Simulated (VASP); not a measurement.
# Hf2NO2 in VASP: relaxation of the atoms with PBE+D3(BJ)

Aim: the relaxation of the atoms of Hf2NO2 with PBE+D3(BJ).

Program: VASP 6.6.1. These are calculated values, not measurements. Logs are shortened: lines on timing, memory, paths and dates and some standing lists are left out, and cuts for length are marked.

### 1 The cell of the first run

The cell holds a slab with vacuum, 5 atoms: a = 3.086 Å, b = 3.086 Å, c = 34.000 Å, α = 90.00°, β = 90.00°, γ = 120.00°.

### 2 Relaxation of the atoms, PBE+D3(BJ) (biaxial strain -0.040)

File INCAR:

```
SYSTEM = Hf2NO2
PREC = Accurate
ENCUT = 520
EDIFF = 1E-7
ISMEAR = 0
SIGMA = 0.1
LREAL = .FALSE.
LASPH = .TRUE.
NELM = 120
ALGO = Normal
ISIF = 2
LWAVE = .FALSE.
LCHARG = .FALSE.
LDIPOL = .TRUE.
IDIPOL = 3
DIPOL = 0.5 0.5 0.500
GGA = PE
IVDW = 12
IBRION = 2
NSW = 60
EDIFFG = -0.01
GGA_COMPAT = .FALSE.
NELMIN = 4
NELMDL = -8
```

File KPOINTS:

```
Automatic mesh
0
G
  12 12 1
  0 0 0
```

File POSCAR:

```
Hf2NO2
1.0
    3.0856901092      0.0000000000      0.0000000000
   -1.5428450546      2.6722860228      0.0000000000
    0.0000000000      0.0000000000     34.0000000000
Hf N O
2 1 2
Direct
    0.3333333333      0.6666666667      0.5392837024
    0.6666666667      0.3333333333      0.4607162976
    0.0000000000      0.0000000000      0.5000000000
    0.6666666667      0.3333333333      0.5684107839
    0.3333333333      0.6666666667      0.4315892161
```

Potentials or basis: VASP PAW PBE potentials, release 64 (Hf_pv, N, O).

Run with:

```console
$ cat potpaw_PBE.64/Hf_pv/POTCAR potpaw_PBE.64/N/POTCAR potpaw_PBE.64/O/POTCAR > POTCAR
$ mpirun -np 1 vasp_std > vasp.out
```

OUTCAR:

```text
SYSTEM = Hf2NO2
   PREC = Accurate
   ENCUT = 520
   EDIFF = 1E-7
   ISMEAR = 0
   LREAL = .FALSE.
   LASPH = .TRUE.
   NELM = 120
   ISIF = 2
   GGA = PE
   IVDW = 12
   IBRION = 2
   NSW = 60
   EDIFFG = -0.01
   NELMIN = 4
   NELMDL = -8
 IVDW          = 12

 ion  position               nearest neighbor table
   1  0.333  0.667  0.539-   4 2.04   4 2.04   4 2.04   3 2.23   3 2.23   3 2.23   2 3.21   2 3.21
                             2 3.21
   2  0.667  0.333  0.461-   5 2.04   5 2.04   5 2.04   3 2.23   3 2.23   3 2.23   1 3.21   1 3.21
                             1 3.21
   3  0.000  0.000  0.500-   1 2.23   2 2.23   2 2.23   1 2.23   2 2.23   1 2.23
   4  0.667  0.333  0.568-   1 2.04   1 2.04   1 2.04
   5  0.333  0.667  0.432-   2 2.04   2 2.04   2 2.04

  LATTYP: Found a hexagonal cell.
 ALAT       =     3.0856901092
 C/A-ratio  =    11.0186048491

  Lattice vectors:

 A1 = (   3.0856901092,   0.0000000000,   0.0000000000)
 A2 = (  -1.5428450546,   2.6722860228,   0.0000000000)
 A3 = (   0.0000000000,   0.0000000000,  34.0000000000)

Analysis of symmetry for initial positions (statically):
=====================================================================
 Subroutine PRICEL returns:
 Original cell was already a primitive cell.

 Routine SETGRP: Setting up the symmetry group for a
 hexagonal supercell.

 Subroutine GETGRP returns: Found 12 space group operations
 (whereof 12 operations were pure point group operations)
 out of a pool of 24 trial point group operations.

The static configuration has the point symmetry D_3d.

Analysis of symmetry for dynamics (positions and initial velocities):
=====================================================================
 Subroutine PRICEL returns:
 Original cell was already a primitive cell.

 Routine SETGRP: Setting up the symmetry group for a
 hexagonal supercell.

 Subroutine GETGRP returns: Found 12 space group operations
 (whereof 12 operations were pure point group operations)
 out of a pool of 24 trial point group operations.

The dynamic configuration has the point symmetry D_3d.

 Subroutine INISYM returns: Found 12 space group operations
 (whereof 12 operations are pure point group operations),
 and found     1 'primitive' translations

----------------------------------------------------------------------------------------

                                     Primitive cell

  volume of cell :     280.3588

  direct lattice vectors                    reciprocal lattice vectors
     3.085690109  0.000000000  0.000000000     0.324076613  0.187105720  0.000000000
    -1.542845055  2.672286023  0.000000000     0.000000000  0.374211440  0.000000000
[... 97 lines left out ...]
   NUPDOWN=      -1.0000    fix difference up-down
   EMIN   =  10.00;   EMAX   =-10.00  energy-range for DOS
   EFERMI =   0.00;   METHOD = LEGACY
   ISMEAR =     0;   SIGMA  =   0.10  broadening in eV -4-tet -1-fermi 0-gaus
   EFERMI_NEDOS =   21; number of points for ismear=-14 and -15
   IALGO  =     38    algorithm
   IMIX   =      4    mixing-type and parameters
     AMIX     =   0.40;   BMIX     =  1.00
     AMIX_MAG =   1.60;   BMIX_MAG =  1.00
  volume/ion in A,a.u.               =      56.07       378.39
  Fermi-wavevector in a.u.,A,eV,Ry     =   0.833497  1.575081  9.452201  0.694717
  Thomas-Fermi vector in A             =   1.946731
   LORBIT       =      0    0 simple, 1 ext, 2 COOP (PROOUT), +10 PAW based schemes
   GGA     = PE    functional components
   LHFCALC =     F    Hartree Fock is set to
   AEXX    =    0.0000 exact exchange contribution
   IVDW    =    12    specifies the selected vdW correction
   LEPSILON=     F    determine dielectric tensor
   LRPA    =     F    only Hartree local field effects (RPA)
 conjugate gradient relaxation of ions
 non-spin polarized calculation
 Gauss-broadening in eV      SIGMA  =   0.10
  energy-cutoff  :      520.00
  volume of cell :      280.36
 maximum number of plane-waves:      7588
 NGX is ok and might be reduce to    24
   NGX = 11   NGY = 11   NGZ =127

--------------------------------------- Ionic step        1  -------------------------------------------

 number of electron      36.9999988 magnetization

 Free energy of the ion-electron system (eV)
  ---------------------------------------------------
  ext. energy  EPLUGINS =         0.00000000
  ---------------------------------------------------
  free energy    TOTEN  =       -50.71845396 eV

  energy without entropy =      -50.70516760  energy(sigma->0) =      -50.71181078

------------------------ aborting loop because EDIFF is reached ----------------------------------------

 Edisp (eV)   -1.04559

 E8    (eV) :    -0.4939
[... 157 lines left out ...]
  FREE ENERGIE OF THE ION-ELECTRON SYSTEM (eV)
  ---------------------------------------------------
  free  energy   TOTEN  =       -51.8324189212 eV

  energy  without entropy=      -51.8217436863  energy(sigma->0) =      -51.82708130

 dipolmoment           0.000000      0.000000     -0.000000 electrons x Angstroem

--------------------------------------- Ionic step        5  -------------------------------------------

 number of electron      36.9999996 magnetization

 dipolmoment           0.000000      0.000000      0.000000 electrons x Angstroem

 Free energy of the ion-electron system (eV)
  ---------------------------------------------------
  ext. energy  EPLUGINS =         0.00000000
  ---------------------------------------------------
  free energy    TOTEN  =       -50.80468315 eV

  energy without entropy =      -50.79432206  energy(sigma->0) =      -50.79950261

 E-fermi :  -2.5787     XC(G=0):  -2.7502

 val. band max:       -2.5962801684   @ k =   0.3333   0.1667   0.0000
 cond. band min:      -2.5023672514   @ k =   0.1667   0.0833   0.0000
 fundamental gap:      0.0939129171
 Fermi energy:        -2.5787004618

 k-point     1 :       0.0000    0.0000    0.0000
  band No.  band energies     occupation
      1     -34.7009      2.00000
      2     -34.2403      2.00000
      3     -33.9349      2.00000
      4     -33.9349      2.00000
      5     -33.9050      2.00000
      6     -33.9050      2.00000
[... 464 lines left out ...]
     21      -0.4270      0.00000
     22       0.5863      0.00000

------------------------ aborting loop because EDIFF is reached ----------------------------------------

 vacuum level on the upper side and lower side of the slab       (xc-potential included)        -0.008        -0.008

 Edisp (eV)   -1.03502

 E8    (eV) :    -0.4892

  FORCE on cell =-STRESS in cart. coord.  units (eV):
  Direction    XX          YY          ZZ          XY          YZ          ZX
  --------------------------------------------------------------------------------------
  -------------------------------------------------------------------------------------
  Total       7.38039     7.38039    -0.10635     0.00000     0.00000     0.00000
  in kB      42.17702    42.17702    -0.60775     0.00000     0.00000     0.00000
  external pressure =       27.92 kB  Pullay stress =        0.00 kB
[... 20 lines left out ...]
  FREE ENERGIE OF THE ION-ELECTRON SYSTEM (eV)
  ---------------------------------------------------
  free  energy   TOTEN  =       -51.8397020107 eV

  energy  without entropy=      -51.8293409186  energy(sigma->0) =      -51.83452146

 reached required accuracy - stopping structural energy minimisation

 vacuum level on the upper side and lower side of the slab         2.409         2.409
```

CONTCAR:

```text
Hf2NO2
   1.00000000000000
     3.0856901092000002    0.0000000000000000    0.0000000000000000
    -1.5428450546000001    2.6722860227999998    0.0000000000000000
     0.0000000000000000    0.0000000000000000   34.0000000000000000
  Hf              N               O
     2     1     2
Direct
     0.3333333332999970    0.6666666667000030    0.5398820210402852
     0.6666666667000030    0.3333333332999970    0.4601179789597148
     0.0000000000000000    0.0000000000000000    0.5000000000000000
     0.6666666667000030    0.3333333332999970    0.5707626257165734
     0.3333333332999970    0.6666666667000030    0.4292373742834266

  0.00000000E+00  0.00000000E+00  0.00000000E+00
  0.00000000E+00  0.00000000E+00  0.00000000E+00
  0.00000000E+00  0.00000000E+00  0.00000000E+00
  0.00000000E+00  0.00000000E+00  0.00000000E+00
  0.00000000E+00  0.00000000E+00  0.00000000E+00
```

Wall time 11 min (1 thread of Intel Xeon Platinum 8559C (Emerald Rapids), shared host); peak memory 0.5 GiB.

What came out:

```yaml
Free_energy: -51.8397 eV
Energy_gained_by_relaxing: 15.1 meV/atom
Ionic_steps: 5
Largest_force_after_relaxing: 0.005 eV/Å
Band_gap_on_the_k_mesh: zero (an odd number of electrons rules out a gap without spin polarisation)
Dispersion_energy_per_atom: -0.207 eV
```

Forces on the atoms (eV/Å):
```
Hf   0.000  0.000 -0.004
Hf   0.000  0.000  0.004
N    0.000  0.000  0.000
O    0.000  0.000 -0.005
O    0.000  0.000  0.005
```

Step by step:
```csv
step,energy change (eV),largest force (eV/Å),pressure (GPa)
1,0.0000,1.1019,4.40
2,-0.0175,1.4445,3.35
3,-0.0417,0.5775,3.78
4,-0.0684,0.2610,3.25
5,-0.0757,0.0048,2.79
```

Final structure:
```
CELL_PARAMETERS angstrom
3.08569 0.00000 0.00000
-1.54285 2.67229 0.00000
0.00000 0.00000 34.00000
ATOMIC_POSITIONS crystal
Hf 0.33333 0.66667 0.53988
Hf 0.66667 0.33333 0.46012
N 0.00000 0.00000 0.50000
O 0.66667 0.33333 0.57076
O 0.33333 0.66667 0.42924
```

Caveat: the cell differs from its parent crystal (biaxial strain -0.040); spin-orbit coupling is left out, which moves the levels of the heavy elements; an odd number of electrons without spin polarisation forces a metal; a magnetic or distorted state may lie lower.
